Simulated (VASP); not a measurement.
Here is a VASP 6.6.1 calculation.

File INCAR:

```
  AGGAC = 0.0
  ALGO = Normal
  EDIFF = 1E-6
  ENCUT = 520
  GGA = RE
  ISIF = 2
  ISMEAR = -1
  ISPIN = 2
  LASPH = T
  LCHARG = T
  LELF = T
  LMAXMIX = 4
  LORBIT = 11
  LREAL = F
  LUSE_VDW = T
  LVACPOTAV = T
  LVHAR = T
  LWAVE = F
  MAGMOM = 1 1 1 1 1 0 0
  NBANDS = 42
  NELM = 150
  PREC = Accurate
  SIGMA = 0.05
```

The input KPOINTS:

```
k-points
0
Gamma
  12 12 1
```

The input POSCAR:

```
Ni5C2
1.0
    2.4920000000      0.0000000000      0.0000000000
   -1.2460000000      2.1581353062      0.0000000000
    0.0000000000      0.0000000000     24.3360000000
Ni C
5 2
Direct
    0.0000000000      0.0000000000      0.2670940171
    0.3333333333      0.6666666667      0.3506738988
    0.6666666667      0.3333333333      0.4342537804
    0.0000000000      0.0000000000      0.5178336621
    0.3333333333      0.6666666667      0.6014135437
    0.3333333333      0.6666666667      0.7329059829
    0.6666666667      0.3333333333      0.7329059829
```

Potentials or basis: VASP PAW PBE potentials, release 64 (Ni, C).

The run is started by

```sh
$ cat potpaw_PBE.64/Ni/POTCAR potpaw_PBE.64/C/POTCAR > POTCAR
$ mpirun -np 1 vasp_std > vasp.out
```

Q: Predict the largest force.

A: 0.134 eV/Å.

Q: Estimate the net moment.

A: 3.30 μB per cell.

Q: Predict the band gap on the k mesh.

A: None (metal or under the smearing width).

Forces on the atoms (eV/Å):
```
Ni   0.000  0.000 -0.134
Ni   0.000  0.000 -0.106
Ni   0.000  0.000  0.007
Ni   0.000  0.000  0.096
Ni   0.000  0.000  0.043
C    0.000  0.000  0.022
C    0.000  0.000  0.072
```

Caveat: the PAW data sets were made with another functional, which shifts forces and pressure a little.

Run time: the vdW-DF single point behind this (7 atoms in its input) took 11 min of wall time on one MPI rank of Intel Xeon 6975P-C (Granite Rapids). The host was shared, so the time is rough.
